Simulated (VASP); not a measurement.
All values below come from LDA (Ceperley-Alder, Perdew-Zunger), VASP's LDA PAW potentials (set 64) (plane waves; VASP).

The input files of a VASP run:

**KPOINTS**
```
kpoints
0
G
7 7 7
0 0 0
```

### INCAR
```
! general
SYSTEM   =  InSb
PREC     =  Accurate
ENCUT    =  500
LREAL    =  .False.   ! projection in real space or not
LASPH    =  .True.

! electronic loop
EDIFF    =  1E-6   ! SCF stop (eV)
NELM     =  100
ALGO     =  Normal   ! blocked Davidson
LMAXMIX  =  4   ! l cut-off of mixed one-centre charges

! smearing
ISMEAR   =  0
SIGMA    =  0.05   ! width (eV)

! ions
IBRION   =  2   ! conjugate gradients
NSW      =  40   ! most ionic steps
ISIF     =  3
EDIFFG   =  -0.02   ! ionic stop
PSTRESS  =  50   ! kbar

! output
LWAVE    =  .False.
LCHARG   =  .False.
```

### POSCAR
```
InSb
1.0
  0.0000000000   3.1354568743   3.1354568743
  3.1354568743   0.0000000000   3.1354568743
  3.1354568743   3.1354568743   0.0000000000
In Sb
1 1
Direct
  0.0000000000   0.0000000000   0.0000000000
  0.2500000000   0.2500000000   0.2500000000
```

POTCAR, in this order: In_d Sb (LDA.64 set). Program: vasp_std.

Output

File OUTCAR:
```
 ion  position               nearest neighbor table
   1  0.000  0.000  0.000-   2 2.72   2 2.72   2 2.72   2 2.72
   2  0.250  0.250  0.250-   1 2.72   1 2.72   1 2.72   1 2.72
  LATTYP: Found a face centered cubic cell.
 ALAT       =     6.2709137486
 Subroutine PRICEL returns:
 Original cell was already a primitive cell.
 Subroutine GETGRP returns: Found 24 space group operations
The static configuration has the point symmetry T_d .
The dynamic configuration has the point symmetry T_d .
 Subroutine INISYM returns: Found 24 space group operations
 Subroutine IBZKPT returns following result:
 Found     20 irreducible k-points:

 Following reciprocal coordinates:
            Coordinates               Weight
  0.000000  0.000000  0.000000      1.000000
  0.142857  0.000000  0.000000      8.000000
  0.285714  0.000000  0.000000      8.000000
  0.428571  0.000000  0.000000      8.000000
  0.142857  0.142857  0.000000      6.000000
  0.285714  0.142857  0.000000     24.000000
  0.428571  0.142857  0.000000     24.000000
 -0.428571  0.142857  0.000000     24.000000
 -0.285714  0.142857  0.000000     24.000000
 -0.142857  0.142857  0.000000     12.000000
  0.285714  0.285714  0.000000      6.000000
  0.428571  0.285714  0.000000     24.000000
 -0.428571  0.285714  0.000000     24.000000
 -0.285714  0.285714  0.000000     12.000000
  0.428571  0.428571  0.000000      6.000000
 -0.428571  0.428571  0.000000     12.000000
  0.428571  0.285714  0.142857     24.000000
 -0.428571  0.285714  0.142857     48.000000
 -0.428571  0.428571  0.142857     24.000000
 -0.285714  0.428571  0.142857     24.000000
   k-points           NKPTS =     20   k-points in BZ     NKDIM =     20   number of bands    NBANDS=     13
   number of dos      NEDOS =    301   number of ions     NIONS =      2
   total plane-waves  NPLWV =  32768
   dimension x,y,z NGX =    32 NGY =   32 NGZ =   32
   dimension x,y,z NGXF=    64 NGYF=   64 NGZF=   64
   ions per type =               1   1
   PREC   = accura    normal or accurate (medium, high low for compatibility)
   ISTART =      0    job   : 0-new  1-cont  2-samecut
   ICHARG =      2    charge: 1-file 2-atom 10-const
   ISPIN  =      1    spin polarized calculation?
   LNONCOLLINEAR =      F non collinear calculations
   LSORBIT =      F    spin-orbit coupling
   INIWAV =      1    electr: 0-lowe 1-rand  2-diag
   ENCUT  =  500.0 eV  36.75 Ry    6.06 a.u.   8.08  8.08  8.08*2*pi/ulx,y,z
   NELM   =    100;   NELMIN=  2; NELMDL= -5     # of ELM steps
   EDIFF  = 0.1E-05   stopping-criterion for ELM
   LREAL  =      F    real-space projection
   NLSPLINE    = F    spline interpolate recip. space projectors
   LMAXMIX     =    4 max onsite mixed and CHGCAR
   VOSKOWN=      0    Vosko Wilk Nusair interpolation
   EDIFFG = -.2E-01   stopping-criterion for IOM
   NSW    =     40    number of steps for IOM
   NBLOCK =      1;   KBLOCK =     40    inner block; outer block
   IBRION =      2    ionic relax: 0-MD 1-quasi-New 2-CG
   NFREE  =      1    steps in history (QN), initial steepest desc. (CG)
   ISIF   =      3    stress and relaxation
   ISYM   =      2    0-nonsym 1-usesym 2-fastsym
   TEIN   =    0.0    initial temperature
   TEBEG  =    0.0;   TEEND  =   0.0 temperature during run
   SMASS  =  -3.00    Nose mass-parameter (am)
   PSTRESS=   50.0 pullay stress
   NELECT =      18.0000    total number of electrons
   EFERMI =   0.00;   METHOD = LEGACY
   ISMEAR =     0;   SIGMA  =   0.05  broadening in eV -4-tet -1-fermi 0-gaus
   IALGO  =     38    algorithm
   LDIAG  =      T    sub-space diagonalisation (order eigenvalues)
   IMIX   =      4    mixing-type and parameters
     AMIX     =   0.40;   BMIX     =  1.00
     AMIX_MAG =   1.60;   BMIX_MAG =  1.00
...
```

File OSZICAR:
```
       N       E                     dE             d eps       ncg     rms          rms(c)
DAV:   1     0.114422151099E+03    0.11442E+03   -0.79641E+03   520   0.138E+03
DAV:   2    -0.955998724839E+00   -0.11538E+03   -0.11279E+03   550   0.316E+02
DAV:   3    -0.810399914971E+01   -0.71480E+01   -0.71165E+01   675   0.864E+01
DAV:   4    -0.830323404209E+01   -0.19923E+00   -0.19917E+00   591   0.169E+01
DAV:   5    -0.831441924503E+01   -0.11185E-01   -0.11185E-01   757   0.348E+00    0.508E+00
DAV:   6    -0.816615119228E+01    0.14827E+00   -0.19306E-01   686   0.829E+00    0.287E+00
DAV:   7    -0.812671338187E+01    0.39438E-01   -0.10089E-01   674   0.356E+00    0.621E-01
DAV:   8    -0.812498201912E+01    0.17314E-02   -0.91603E-03   738   0.140E+00    0.427E-01
DAV:   9    -0.812502061043E+01   -0.38591E-04   -0.56609E-04   608   0.269E-01    0.719E-02
DAV:  10    -0.812502733669E+01   -0.67263E-05   -0.22795E-05   695   0.569E-02    0.371E-02
DAV:  11    -0.812503114086E+01   -0.38042E-05   -0.81366E-06   575   0.363E-02    0.109E-02
DAV:  12    -0.812503111181E+01    0.29055E-07   -0.37938E-07   295   0.104E-02
   1 F= -.62010894E+01 E0= -.62010875E+01  d E =-.620109E+01
```

File OUTCAR:
```
------------------------ aborting loop because EDIFF is reached ----------------------------------------
  FORCE on cell =-STRESS in cart. coord.  units (eV):
  Direction    XX          YY          ZZ          XY          YZ          ZX
  --------------------------------------------------------------------------------------
  Total        1.8936296      1.8936296      1.8936296      0.0000000      0.0000000     -0.0000000
  in kB       49.2122391     49.2122391     49.2122391      0.0000000      0.0000000     -0.0000000
  external PRESSURE =      -0.7877609 kB  Pullay stress =      50.0000000 kB
  volume of cell :       61.65
      direct lattice vectors                 reciprocal lattice vectors
     0.000000000  3.135456874  3.135456874    -0.159466394  0.159466394  0.159466394
     3.135456874  0.000000000  3.135456874     0.159466394 -0.159466394  0.159466394
     3.135456874  3.135456874  0.000000000     0.159466394  0.159466394 -0.159466394
  FREE ENERGIE OF THE ION-ELECTRON SYSTEM (eV)
  ---------------------------------------------------
  free  energy   TOTEN  =        -8.1250311118 eV

  energy  without entropy=       -8.1250273986  energy(sigma->0) =       -8.12502926
  enthalpy is  TOTEN    =        -6.2010893888 eV   P V=        1.9239417230

 reached required accuracy - stopping structural energy minimisation
```
(Selected blocks of OUTCAR.)

The compound is InSb in the zinc blende structure. It was relaxed first under an external pressure of 5 GPa.
